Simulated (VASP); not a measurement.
A run of VASP 6.6.1 is set up as follows.

Contents of INCAR:

```
ALGO = Fast
EDIFF = 1E-6
ENCUT = 520
GGA = PE
ISIF = 2
ISMEAR = 0
LASPH = T
LCHARG = F
LREAL = F
LWAVE = F
NBANDS = 38
NELM = 60
PREC = Accurate
SIGMA = 0.1
```

The input KPOINTS:

```
k-points
0
Gamma
  5 5 1
```

File POSCAR:

```
Na2Nb2Se3
1.0
    1.6873910000      2.9246560000     -0.0075540000
   -1.6907630000      2.9266030000     -0.0105160000
    0.0130940000     -0.0461200000     14.9466560000
Se Nb Na
3 2 2
Direct
    0.3407762101      0.3508621261      0.1404453203
    0.3757263239      0.3394617428      0.3626193054
    0.7028598119      0.6548565924      0.8626069855
    0.0187392938      0.0146813012      0.2509611478
    0.0100822519      0.9641617522      0.7515133342
    0.9853320635      0.0528263228      0.0062880767
    0.9953310302      0.0094991281      0.5052048179
```

Potentials or basis: VASP PAW PBE potentials, release 64 (Se, Nb_sv, Na_pv).

The run is started by

```console
$ cat potpaw_PBE.64/Se/POTCAR potpaw_PBE.64/Nb_sv/POTCAR potpaw_PBE.64/Na_pv/POTCAR > POTCAR
$ mpirun -np 1 vasp_std > vasp.out
```

(1) What does it give for the pressure?

(2) Estimate the band gap on the k mesh.

(3) Estimate the largest force.

Answers

(1) 5.1 GPa.

(2) 0.23 eV, indirect (least direct gap 0.66 eV).

(3) 1.253 eV/Å.

Caveat: the k mesh is coarse (spacing up to 0.43 Å⁻¹), so the values aren't converged.

Cost: the PBE single point behind this (7 atoms in its input) took 2.3 min (wall time) on one MPI rank of AMD EPYC 9R45 (Zen 5). The host was shared with other jobs.
